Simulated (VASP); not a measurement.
A cell of SrCl2 (fluorite) near equilibrium:

```xyz
3
Lattice="0.0000 3.4601 3.4601 3.4601 0.0000 3.4601 3.4601 3.4601 0.0000" Properties=species:S:1:pos:R:3 pbc="T T T"
Sr     0.0000     0.0000     0.0000
Cl     1.7301     1.7301     1.7301
Cl     5.1902     5.1902     5.1902
```

These are PBEsol GGA, VASP's PBE PAW potentials (set 64) (plane waves; VASP) values and carry that method's errors.

| run | ΔE (meV/atom) | σxx | σyy | σzz | largest shear component, with its sign (GPa) | largest force (eV/Å) | gap (eV) |
|---|---|---|---|---|---|---|---|
| as it is | 0.0 | -0.09 | -0.09 | -0.09 | 0.00 | 0.000 | 5.22 |
| after one change | 2.4 | -0.47 | -1.46 | -0.47 | 0.00 | 0.000 | 5.09 |
Stress is in GPa, positive when the cell is compressed; gaps are those on the k-mesh, and 0.00 means metallic.

Q: Name the change that produced these shifts.
A. uniaxial strain of +2.0 % along y
B. uniaxial strain of +2.0 % along z
C. uniaxial strain of +0.5 % along z
D. shear strain γ_xy = -1.5 %

A: A, uniaxial strain of +2.0 % along y

The compound is SrCl2 in the fluorite structure.
